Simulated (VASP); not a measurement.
A 62-atom supercell of SiC (zinc blende) holds Si vacancy with a neighbouring C vacancy in charge state -1. It is relaxed twice, with the total moment held at 1 and at 3 μB. Calculation: PBE GGA, VASP's PBE PAW potentials (set 64) (plane waves; VASP). Numerical set-up: PREC = Normal, LREAL = Auto, ISYM = 0, NELECT = 249.0, EDIFF = 1E-5, 400 eV cut-off, 1×1×1 Γ-centred mesh, Gaussian smearing of 0.050 eV, potentials Si C.

The cell is charged, with a uniform compensating background. The supercell is sampled at Γ alone, which is coarse: total energies, pressure and levels can be off, energies of defects by several tenths of an eV.

Question: Which spin state lies lower, and by how much?

Answer: The state with 1 μB lies lower, by 0.09 eV in this set-up. In it, smearing spreads one spin-down electron evenly over two degenerate levels. A Jahn–Teller distortion, which this relaxation did not reach, could lower it further, so the size of the gap is uncertain.

The cell is a supercell with a defect, built from SiC (zinc blende).
